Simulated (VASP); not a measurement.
## Cs3MgF6: cell size against the level of theory

How much does the cell of Cs3MgF6 depend on the functional? The levels: PBE, LDA, PBEsol, r2SCAN, PBE + D3(BJ), optPBE-vdW, TPSS + D4 and rev-vdW-DF2. The cell is invented: it takes the structure of a Materials Project entry for Cs2NaMgF6 (space group 225 there), with some of its atoms replaced by other elements, volume scaled by an estimate. It may not be a known or stable phase. LASPH is on for some levels and off for others; the table marks which.

Calculated with VASP 6.6.1; PBE; plane waves and PAW (Cs_sv, Mg, F), in the first sound run; inputs show where later runs differ.

### 1. Starting point

Before any relaxation, the start is as follows. Symmetry: Fm-3m, No. 225, cubic system. The conventional cell has a = 9.299 Å, b = 9.299 Å, c = 9.299 Å, α = 90.00°, β = 90.00°, γ = 90.00°. Cs has 6 F at 2.52 Å nearest. Nearest to Cs lie 12 F at 3.29 Å. Mg has 6 F at 2.13 Å nearest. F has 1 Mg at 2.13 Å and 1 Cs at 2.52 Å nearest. It derives from Cs2NaMgF6. it takes the structure of a Materials Project entry for Cs2NaMgF6 (space group 225 there), with some of its atoms replaced by other elements, volume scaled by an estimate. Farther neighbours and most contacts between anions are not listed.

Coordinates:

```xyz
10
Lattice="0.0000 4.6495 4.6495 4.6495 0.0000 4.6495 4.6495 4.6495 0.0000" Properties=species:S:1:pos:R:3 pbc="T T T"
Cs    0.0000    0.0000    0.0000
Cs    2.3247    2.3247    2.3247
Cs    6.9742    6.9742    6.9742
Mg    4.6495    4.6495    4.6495
F     6.7783    4.6495    4.6495
F     4.6495    2.5206    4.6495
F     4.6495    6.7783    4.6495
F     4.6495    4.6495    6.7783
F     4.6495    4.6495    2.5206
F     2.5206    4.6495    4.6495
```

### 2. Rough relaxation of the start cell

The start is only an estimate, so a cheap relaxation brings it near a minimum before any careful run. PBE, the usual starting point, adds the gradient of the density.

Contents of INCAR:

```
SYSTEM = Cs3MgF6
PREC = Normal
ENCUT = 520
EDIFF = 1E-05
NELM = 60
ISMEAR = -1
SIGMA = 0.05
LREAL = .FALSE.
ALGO = Fast
GGA = PE
NBANDS = 45
LORBIT = 11
LWAVE = .FALSE.
LCHARG = .FALSE.
KPAR = 2
NCORE = 2
IBRION = 2
NSW = 40
ISIF = 3
EDIFFG = -0.04
```

Contents of POSCAR:

```
Cs3MgF6
1.0
    0.0000000000      4.6494900000      4.6494900000
    4.6494900000      0.0000000000      4.6494900000
    4.6494900000      4.6494900000      0.0000000000
Cs Mg F
3 1 6
Direct
    0.0000000000      0.0000000000      0.0000000000
    0.2500000000      0.2500000000      0.2500000000
    0.7500000000      0.7500000000      0.7500000000
    0.5000000000      0.5000000000      0.5000000000
    0.2710660000      0.7289340000      0.7289340000
    0.2710660000      0.7289340000      0.2710660000
    0.7289340000      0.2710660000      0.7289340000
    0.7289340000      0.7289340000      0.2710660000
    0.2710660000      0.2710660000      0.7289340000
    0.7289340000      0.2710660000      0.2710660000
```

Contents of KPOINTS:

```
Automatic mesh
0
Gamma
3 3 3
0 0 0
```

PAW data sets: Cs_sv, Mg and F (PBE family, release 64).

Launch:

```bash
> mpirun -np 4 vasp_std
```

The log of the run:

```text
[banner, memory and clock lines left out]
running    4 mpi-ranks, on    1 nodes
 distrk:  each k-point on    2 cores,    2 groups
 distr:  one band on    2 cores,    1 groups

 POSCAR found type information on POSCAR CsMgF
 POSCAR found :  3 types and      10 ions
 LDA part: xc-table for (Slater+PW92), standard interpolation
 POSCAR, INCAR and KPOINTS ok, starting setup
 FFT: planning ... GRIDC
 FFT: planning ... GRID_SOFT
 FFT: planning ... GRID
 WAVECAR not read
 entering main loop
       N       E                     dE             d eps       ncg     rms          rms(c)
DAV:   1     0.520333394468E+03    0.52033E+03   -0.35720E+04   360   0.142E+03
DAV:   2    -0.107950883031E+02   -0.53113E+03   -0.52266E+03   460   0.308E+02
DAV:   3    -0.456206493074E+02   -0.34826E+02   -0.34635E+02   408   0.856E+01
DAV:   4    -0.459434269088E+02   -0.32278E+00   -0.32235E+00   432   0.920E+00
DAV:   5    -0.459464493057E+02   -0.30224E-02   -0.30221E-02   414   0.862E-01    0.129E+01
RMM:   6    -0.407585727760E+02    0.51879E+01   -0.21663E+01   360   0.187E+01    0.399E+00
RMM:   7    -0.407598912164E+02   -0.13184E-02   -0.19370E+00   360   0.427E+00    0.259E+00
RMM:   8    -0.407151560320E+02    0.44735E-01   -0.53944E-01   360   0.341E+00    0.412E-01
RMM:   9    -0.407313283079E+02   -0.16172E-01   -0.15083E-01   366   0.114E+00    0.248E-01
RMM:  10    -0.407331266491E+02   -0.17983E-02   -0.19318E-02   361   0.532E-01    0.142E-01
RMM:  11    -0.407334067727E+02   -0.28012E-03   -0.55996E-03   370   0.236E-01    0.269E-02
RMM:  12    -0.407334782638E+02   -0.71491E-04   -0.76747E-04   367   0.929E-02    0.153E-02
RMM:  13    -0.407335238711E+02   -0.45607E-04   -0.19005E-04   301   0.421E-02    0.120E-02
RMM:  14    -0.407335262231E+02   -0.23520E-05   -0.73106E-05   290   0.283E-02
   1 F= -.40733526E+02 E0= -.40683223E+02  d E =-.407335E+02
 curvature:   0.00 expect dE= 0.000E+00 dE for cont linesearch  0.000E+00
 trial: gam= 0.00000 g(F)=  0.661E+00 g(S)=  0.655E-01 ort = 0.000E+00 (trialstep = 0.100E+01)
 search vector abs. value=  0.727E+00
 bond charge predicted
       N       E                     dE             d eps       ncg     rms          rms(c)
DAV:   1    -0.413429538332E+02   -0.60943E+00   -0.25345E+02   370   0.879E+01    0.463E+00
RMM:   2    -0.413986339119E+02   -0.55680E-01   -0.54540E+00   360   0.127E+01    0.227E+00
RMM:   3    -0.413105337499E+02    0.88100E-01   -0.94781E-01   360   0.514E+00    0.697E-01
RMM:   4    -0.412981256671E+02    0.12408E-01   -0.76337E-02   360   0.143E+00    0.323E-01
RMM:   5    -0.412967568574E+02    0.13688E-02   -0.39535E-02   360   0.919E-01    0.365E-01
RMM:   6    -0.412948006631E+02    0.19562E-02   -0.16541E-02   360   0.594E-01    0.117E-01
RMM:   7    -0.412946017224E+02    0.19894E-03   -0.12744E-03   360   0.155E-01    0.734E-02
RMM:   8    -0.412945300090E+02    0.71713E-04   -0.11434E-03   360   0.148E-01    0.322E-02
RMM:   9    -0.412945230695E+02    0.69395E-05   -0.69923E-05   291   0.317E-02
   2 F= -.41294523E+02 E0= -.41241831E+02  d E =-.560997E+00
[...]
3 F= -.41563508E+02 E0= -.41494850E+02  d E =-.829982E+00
[...]
4 F= -.41625878E+02 E0= -.41557682E+02  d E =-.892352E+00
[...]
5 F= -.41626147E+02 E0= -.41557703E+02  d E =-.892621E+00
 curvature:  -1.37 expect dE=-0.144E-01 dE for cont linesearch -0.775E-05
 trial: gam= 0.01164 g(F)=  0.811E-03 g(S)=  0.967E-02 ort = 0.203E-02 (trialstep = 0.133E+01)
 search vector abs. value=  0.106E-01
 bond charge predicted
       N       E                     dE             d eps       ncg     rms          rms(c)
DAV:   1    -0.418094821366E+02   -0.18333E+00   -0.36673E+00   370   0.100E+01    0.310E+00
RMM:   2    -0.416421653644E+02    0.16732E+00   -0.69743E-01   360   0.366E+00    0.602E-01
RMM:   3    -0.416351076717E+02    0.70577E-02   -0.58322E-02   360   0.976E-01    0.220E-01
RMM:   4    -0.416325490436E+02    0.25586E-02   -0.92050E-03   360   0.418E-01    0.780E-02
RMM:   5    -0.416325768133E+02   -0.27770E-04   -0.11023E-03   363   0.157E-01    0.363E-02
RMM:   6    -0.416325835249E+02   -0.67117E-05   -0.17450E-04   356   0.572E-02    0.172E-02
RMM:   7    -0.416325826210E+02    0.90398E-06   -0.30278E-05   258   0.256E-02
   6 F= -.41632583E+02 E0= -.41563454E+02  d E =-.643520E-02
 trial-energy change:   -0.006435  1 .order   -0.006906   -0.013991    0.000179
 step:   1.3109(harm=  1.3150)  dis= 0.00223  next Energy=   -41.632584 (dE=-0.644E-02)
 reached required accuracy - stopping structural energy minimisation
```

The job ended after 55 s (4 MPI ranks of Intel Xeon Platinum 8488C (Sapphire Rapids), shared host; peak memory 0.75 GiB).

The logs omit lines about the potential files and the build; timing stands in the text.

Parts of OUTCAR (step 2):

```text
ion  position               nearest neighbor table
   1  0.000  0.000  0.000-   5 2.52   6 2.52   7 2.52   8 2.52   9 2.52  10 2.52
   2  0.250  0.250  0.250-
   3  0.750  0.750  0.750-
   4  0.500  0.500  0.500-   5 2.13   6 2.13   7 2.13   8 2.13   9 2.13  10 2.13
   5  0.271  0.729  0.729-   4 2.13   1 2.52
   6  0.271  0.729  0.271-   4 2.13   1 2.52
   7  0.729  0.271  0.729-   4 2.13   1 2.52
   8  0.729  0.729  0.271-   4 2.13   1 2.52
   9  0.271  0.271  0.729-   4 2.13   1 2.52
  10  0.729  0.271  0.271-   4 2.13   1 2.52

  LATTYP: Found a face centered cubic cell.
 ALAT       =     9.2989800000

 Subroutine GETGRP returns: Found 48 space group operations
 (whereof 48 operations were pure point group operations)

The static configuration has the point symmetry O_h .

 Found      4 irreducible k-points:

   k-points           NKPTS =      4   k-points in BZ     NKDIM =      4   number of bands    NBANDS=     45

   dimension x,y,z NGX =    40 NGY =   40 NGZ =   40
   dimension x,y,z NGXF=    80 NGYF=   80 NGZF=   80

   ENCUT  =  520.0 eV  38.22 Ry    6.18 a.u.  12.23 12.23 12.23*2*pi/ulx,y,z

   NELECT =      71.0000    total number of electrons

 k-points in reciprocal lattice and weights: Automatic mesh
   0.00000000  0.00000000  0.00000000       0.037
   0.33333333  0.00000000  0.00000000       0.296
   0.33333333  0.33333333  0.00000000       0.222
  -0.33333333  0.33333333  0.00000000       0.444

 average (electrostatic) potential at core
       1 -49.2664       2 -50.1667       3 -50.1667       4 -38.5639       5 -78.0895
       6 -78.0895       7 -78.0895       8 -78.0895       9 -78.0895      10 -78.0895

 E-fermi :  -2.2836

 k-point     1 :       0.0000    0.0000    0.0000
  band No.  band energies     occupation
    ...
     32      -2.4949      1.97118
     33      -2.4949      1.97118
     34      -2.3557      1.61772
     35      -2.3557      1.61772
     36      -2.3557      1.61764
     37       4.1168      0.00000
     38       5.3981      0.00000
     39       5.3981      0.00000
     40       6.4828      0.00000
     41       6.4828      0.00000
    ...

 k-point     2 :       0.3333    0.0000    0.0000
  band No.  band energies     occupation
    ...
     32      -2.5382      1.98779
     33      -2.5382      1.98778
     34      -2.3917      1.79338
     35      -2.3547      1.61110
     36      -2.3547      1.61108
     37       5.0711      0.00000
     38       6.0046      0.00000
     39       6.0046      0.00000
     40       6.2033      0.00000
     41       6.3664      0.00000
    ...

 k-point     3 :       0.3333    0.3333    0.0000
  band No.  band energies     occupation
    ...
     32      -2.4818      1.96270
     33      -2.4818      1.96269
     34      -2.4007      1.82451
     35      -2.4007      1.82446
     36      -2.3615      1.65197
     37       5.2609      0.00000
     38       5.8465      0.00000
     39       5.8897      0.00000
     40       6.0686      0.00000
     41       6.3861      0.00000
    ...

  Total        0.0133268      0.0133268      0.0133268      0.0000000     -0.0000000      0.0000000
  in kB        0.0963974      0.0963974      0.0963974      0.0000000     -0.0000000      0.0000000
  external PRESSURE =       0.0963974 kB  Pullay stress =       0.0000000 kB

  energy-cutoff  :      520.00
  volume of cell :      221.50
      direct lattice vectors                 reciprocal lattice vectors
     0.000000000  4.802271461  4.802271461    -0.104117396  0.104117396  0.104117396
     4.802271461  0.000000000  4.802271461     0.104117396 -0.104117396  0.104117396
     4.802271461  4.802271461 -0.000000000     0.104117396  0.104117396 -0.104117396

 POSITION                                       TOTAL-FORCE (eV/Angst)
 -----------------------------------------------------------------------------------
      4.80227      4.80227      0.00000         0.000000     -0.000000      0.000000
      2.40114      2.40114      2.40114        -0.000000     -0.000000      0.000000
      7.20341      7.20341      7.20341         0.000000      0.000000     -0.000000
      4.80227      4.80227      4.80227         0.000000      0.000000      0.000000
      6.80316      4.80227      4.80227        -0.029045      0.000000      0.000000
      4.80227      2.80138      4.80227         0.000000      0.029045     -0.000000
      4.80227      6.80316      4.80227         0.000000     -0.029045      0.000000
      4.80227      4.80227      6.80316         0.000000      0.000000     -0.029045
      4.80227      4.80227      2.80138         0.000000      0.000000      0.029045
      2.80138      4.80227      4.80227         0.029045      0.000000     -0.000000
 -----------------------------------------------------------------------------------
    total drift:                               -0.000000     -0.000000      0.000000

  FREE ENERGIE OF THE ION-ELECTRON SYSTEM (eV)
  ---------------------------------------------------
  free  energy   TOTEN  =       -41.6325826210 eV

  energy  without entropy=      -41.4943251053  energy(sigma->0) =      -41.56345386

 reached required accuracy - stopping structural energy minimisation

 total charge
# of ion       s       p       d       tot
------------------------------------------
    1        1.840   4.712   0.050   6.603
    2        1.832   4.716   0.014   6.563
    3        1.832   4.716   0.014   6.563
    4        0.127   0.157   0.076   0.361
    5        1.742   4.315   0.000   6.057
    6        1.742   4.315   0.000   6.057
    7        1.742   4.315   0.000   6.057
    8        1.742   4.315   0.000   6.057
    9        1.742   4.315   0.000   6.057
   10        1.742   4.315   0.000   6.057
--------------------------------------------------
tot         16.084  40.194   0.155  56.433

[... 1 further part left out ...]
```

CONTCAR:

```
Cs3MgF6
   1.00000000000000
     0.0000000000000000    4.8022714614977549    4.8022714614977549
     4.8022714614977549    0.0000000000000000    4.8022714614977549
     4.8022714614977549    4.8022714614977549   -0.0000000000000000
  Cs              Mg              F
     3     1     6
Direct
     0.0000000000000000    0.0000000000000000    1.0000000000000000
     0.2500000000000000    0.2500000000000000    0.2500000000000000
     0.7500000000000000    0.7500000000000000    0.7500000000000000
     0.5000000000000000    0.5000000000000000    0.5000000000000000
     0.2916728892004544    0.7083271107995456    0.7083271107995456
     0.2916728892004544    0.7083271107995456    0.2916728892004544
     0.7083271107995456    0.2916728892004544    0.7083271107995456
     0.7083271107995456    0.7083271107995456    0.2916728892004543
     0.2916728892004543    0.2916728892004544    0.7083271107995456
     0.7083271107995456    0.2916728892004544    0.2916728892004544
```

This run has no spin polarisation. Its electron count is odd, so without a moment it is a metal by construction. The k-mesh is coarse for a metal. This relaxation is a rough one on cheap settings, only to bring the start near its minimum. After so large a change of volume the plane waves of the start cell no longer fit, so the final stress carries a basis-set error. The run keeps the 48 symmetry operations of its start, so it cannot find a distortion of lower symmetry.

The steps of the relaxation:

```
step  energy less that of the first step (eV)  largest force (eV/Å)  pressure (GPa)  volume (Å³)
   1                                   0.0000                1.5112            1.70       201.02
   2                                  -0.5610                0.8658            0.78       207.28
   3                                  -0.8300                0.5068            0.78       222.46
   4                                  -0.8924                0.0308            0.50       217.60
   5                                  -0.8926                0.0529            0.60       217.94
   6                                  -0.8991                0.0290            0.01       221.50
```

```
conventional cell, symmetrised  before  after   change
                         a (Å)   9.299  9.605   +3.3 %
                         b (Å)   9.299  9.605   +3.3 %
                         c (Å)   9.299  9.605   +3.3 %
              volume (Å³/atom)   20.10  22.15  +10.2 %
```

The atoms that moved most (Å, as changes of fractional coordinates times the final cell):

```
atom      dx      dy      dz  length
  F6   0.000   0.198   0.000   0.198
  F9   0.000   0.000   0.198   0.198
 F10   0.198   0.000   0.000   0.198
  F8   0.000   0.000  -0.198   0.198
  F5  -0.198   0.000   0.000   0.198
  F7   0.000  -0.198   0.000   0.198
```

The relaxed structure:

```
Cs Mg F
1.0
     0.00000    4.80227    4.80227
     4.80227    0.00000    4.80227
     4.80227    4.80227    0.00000
Cs Mg F
3 1 6
Cartesian
  0.0000 0.0000 0.0000
  2.4011 2.4011 2.4011
  7.2034 7.2034 7.2034
  4.8023 4.8023 4.8023
  6.8032 4.8023 4.8023
  4.8023 2.8014 4.8023
  4.8023 6.8032 4.8023
  4.8023 4.8023 6.8032
  4.8023 4.8023 2.8014
  2.8014 4.8023 4.8023
```

Numbers from this step:

| Property | Result |
| --- | --- |
| electrons | 71 |
| bands | 45 |
| irreducible k-points | 4 |
| symmetry operations | 48 |
| free energy (TOTEN) | -41.63 eV |
| energy at zero smearing | -41.56 eV |
| Fermi energy | -2.284 eV |
| pressure | 0.009640 GPa |
| metallic | yes |
| SCF cycles over all ionic steps | 55 |

It ends with a largest force of 0.029 eV/Å and a pressure of 0.01 GPa.

[end of part 1 of 6]

[Lines on the potential files, build, host, timing and source positions are cut from VASP's logs without a mark.]

[Logs are printed without paths, hosts, clocks, repeated set-up lines and the standing remarks that a program may print on its own settings, such as how far it seeks lower states.]

[Hosts, paths, dates, database ids (printed as entryN), source tags and the programs' standing remarks are cut or masked in the printed files.]

[A measured line is paired with the nearest computed mode of its activity, which favours agreement.]

[In band tables of VASP the shares of atoms and orbitals are scaled to a sum of 1 inside the atoms' spheres.]
